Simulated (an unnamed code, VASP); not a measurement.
# Cross-check of Ta2SNO (Ta2NOS MXene monolayer) between VASP and the unnamed code, part 2 of 2

Aim: how closely do two programs agree when they are given the same cell, functional and k mesh? Of the first pair: The structure shown is the start of the unnamed-code relaxation below; VASP solves that cell, so the two are compared at the walk's first step.

VASP 6.6.1 and the unnamed code.

So far: The structure; the unnamed code: relaxation, LDA; VASP: single point, LDA, start cell, pair 1.

### 4. Side by side

Known differences besides the potentials themselves: the unnamed code cuts the interaction across the vacuum, VASP repeats the sheet with a dipole correction (LDIPOL); the data sets hold 43 valence electrons in the unnamed code (on its default PAW (the set named soft_2) files) and 39 in VASP; the cutoff is 420 eV in the unnamed code and 520 eV in VASP; VASP's log shows a relativistic correction to its local exchange, the unnamed code's none. Total energies have different zeros and are not compared.

Forces (eV/Å; atoms numbered as in POSCAR):

| atom | unnamed code x, y, z | VASP x, y, z |
| --- | --- | --- |
| S1 | 0.000, 0.000, 2.846 | 0.000, 0.000, 2.825 |
| Ta2 | 0.000, 0.000, -0.997 | 0.000, 0.000, -1.042 |
| Ta3 | 0.000, 0.000, 0.490 | 0.000, 0.000, 0.503 |
| N4 | 0.000, 0.000, 0.682 | 0.000, 0.000, 0.679 |
| O5 | 0.000, 0.000, -3.021 | 0.000, 0.000, -2.965 |

The forces differ by 20 meV/Å r.m.s., which is 1.8 % of the r.m.s. force of 1.113 eV/Å (both taken over all components). Where the cell holds vacuum, a pressure given here is an average over it and none of the material.

### 5. The unnamed code: relaxation, LDA

This run makes the geometry at which the two programs are then compared.

The structure compared here is the end of the unnamed-code relaxation.

This is the run of step 2 again, met here at its other cell.

### 6. VASP: single point, LDA, relaxed cell, pair 2

The same cell, functional (in two slightly different forms), mesh and smearing now go to VASP, with its own data sets.

Contents of INCAR:

```
SYSTEM = Ta2SNO
PREC = Accurate
ENCUT = 520
EDIFF = 1E-06
NELM = 120
ISMEAR = -1
SIGMA = 0.05
LREAL = .FALSE.
ALGO = Normal
GGA = PW92
NBANDS = 25
LASPH = .TRUE.
LORBIT = 11
LWAVE = .FALSE.
LCHARG = .FALSE.
ISIF = 2
LDIPOL = .TRUE.
IDIPOL = 3
DIPOL = 0.5 0.5 0.343
LVHAR = .TRUE.
GGA_COMPAT = .FALSE.
NELMDL = -8
KPAR = 2
```

Contents of POSCAR:

```
Ta2SNO
1.0
    3.1553117767      0.0000000000      0.0000000000
   -1.5776558884      2.7325801555      0.0000000000
    0.0000000000      0.0000000000     34.8658518811
S Ta N O
1 2 1 1
Direct
    0.3333333333      0.6666666667      0.2662334908
    0.6666666666      0.3333333334      0.3124740222
    0.3333333333      0.6666666667      0.3790706113
    1.0000000000      0.0000000000      0.3474326165
    0.6666666666      0.3333333334      0.4084766460
```

Contents of KPOINTS:

```
Automatic mesh
0
Gamma
12 12 1
0 0 0
```

The projector-augmented-wave data sets are S, Ta_pv, N and O (LDA family, release 64).

Command:

```sh
> mpirun -np 2 vasp_std
```

Numbers of over 12 decimals in the logs are rounded to 6 here.

The program printed:

```text
[banner, memory and clock lines left out]
running    2 mpi-ranks, on    1 nodes
[...]
[... a notice as in an earlier step ...]

 LDA part: xc-table for (Slater(with rela. corr.)+PW92), standard interpolation
 POSCAR, INCAR and KPOINTS ok, starting setup
[...]
entering main loop
       N       E                     dE             d eps       ncg     rms          rms(c)
DAV:   1     0.328816065167E+03    0.32882E+03   -0.18911E+04  1190   0.121E+03
DAV:   2    -0.206155279131E+02   -0.34943E+03   -0.34375E+03  1310   0.294E+02
DAV:   3    -0.581127285944E+02   -0.37497E+02   -0.37065E+02  1252   0.976E+01
DAV:   4    -0.590723649905E+02   -0.95964E+00   -0.95531E+00  1267   0.164E+01
[...]
DAV:  28    -0.528251808038E+02   -0.17610E-05   -0.58409E-08   513   0.113E-03    0.399E-04
DAV:  29    -0.528251821731E+02   -0.13693E-05   -0.48086E-08   587   0.723E-04    0.247E-04
DAV:  30    -0.528251826831E+02   -0.51001E-06   -0.13573E-08   502   0.411E-04
   1 F= -.52825183E+02 E0= -.52820457E+02  d E =-.945190E-02
```

Hardware: 2 MPI ranks of Intel Xeon Platinum 8488C (Sapphire Rapids), shared host.

Parts of OUTCAR (step 6):

```text
  Total        0.4021239      0.4021239      0.2926713     -0.0000000      0.0000000      0.0000000
  in kB        2.1431622      2.1431622      1.5598229     -0.0000000      0.0000000      0.0000000
  external PRESSURE =       1.9487158 kB  Pullay stress =       0.0000000 kB

 POSITION                                       TOTAL-FORCE (eV/Angst)
 -----------------------------------------------------------------------------------
     -0.00000      1.82172      9.28246        -0.000000      0.000000     -0.033832
      1.57766      0.91086     10.89467         0.000000      0.000000     -0.056815
     -0.00000      1.82172     13.21662        -0.000000     -0.000000      0.033584
      0.00000      0.00000     12.11353        -0.000000      0.000000     -0.010885
      1.57766      0.91086     14.24189         0.000000      0.000000      0.067948
 -----------------------------------------------------------------------------------
    total drift:                                0.000001     -0.000000      0.000515

  FREE ENERGIE OF THE ION-ELECTRON SYSTEM (eV)
  ---------------------------------------------------
  free  energy   TOTEN  =       -52.8251826831 eV

  energy  without entropy=      -52.8157307877  energy(sigma->0) =      -52.82045674

[... 1 part as in an earlier step ...]

[... 2 further parts left out ...]
[key lines of the parts left out:]
E-fermi :  -2.6283
```

### 7. Comparison

What differs besides the data sets and the points named for the pairs above, as far as they apply: the data sets hold 43 valence electrons in the unnamed code (on its default PAW (the set named soft_2) files) and 39 in VASP. Total energies have different zeros and are not compared.

Forces (eV/Å; atoms numbered as in POSCAR):

```
atom       unnamed x, y, z          VASP x, y, z
  S1  0.000, 0.000, -0.001  0.000, 0.000, -0.034
 Ta2  0.000, 0.000, -0.001  0.000, 0.000, -0.057
 Ta3   0.000, 0.000, 0.002   0.000, 0.000, 0.034
  N4   0.000, 0.000, 0.000  0.000, 0.000, -0.011
  O5   0.000, 0.000, 0.000   0.000, 0.000, 0.068
```

The forces differ by 26 meV/Å r.m.s., where the r.m.s. force is 0.000 eV/Å in the unnamed code and 0.026 eV/Å in VASP: the atoms lie near their places of rest in the unnamed code, so a percentage would say little (all taken over all components). Where the cell holds vacuum, a pressure given here is an average over it and none of the material.

### 8. What the set-up changes

Further runs change the set-up of one program: the unnamed code's method, potentials or start, or VASP's data sets, cutoff or form of LDA. The table gives that difference for each run.

```csv
run,r.m.s. force difference (meV/Å)
as above,26
"VASP with the data sets S, Ta_sv_GW, N and O",20
```

### 9. What came out

| Quantity | Value |
| --- | --- |
| r.m.s. force difference (single point, LDA, start cell, pair 1) | 1.8 % of the r.m.s. force |
| r.m.s. force difference (single point, LDA, relaxed cell, pair 2) | 26 meV/Å |

**Reading.** The r.m.s. force difference is 26 meV/Å (single point, LDA, relaxed cell, pair 2), beyond the 12 meV/Å picked in this series as the mark of a large difference. The data sets hold unlike numbers of valence electrons (43 in the unnamed code and 39 in VASP), so part of the differences may come from the potentials. For single point, LDA, relaxed cell, pair 2, no further run moves any of the tabulated differences by more than a quarter of its size. How closely two codes agree says nothing of how well the functional describes the real material.

[Lines on the potential files, build, host, timing and source positions are cut from VASP's logs without a mark.]

[Logs are printed without paths, hosts, clocks, repeated set-up lines and the standing remarks that a program may print on its own settings, such as how far it seeks lower states.]

[Hosts, paths, dates, database ids (printed as entryN), source tags and the programs' standing remarks are cut or masked in the printed files.]

[VASP runs that did not converge can be left out without a line of their own.]
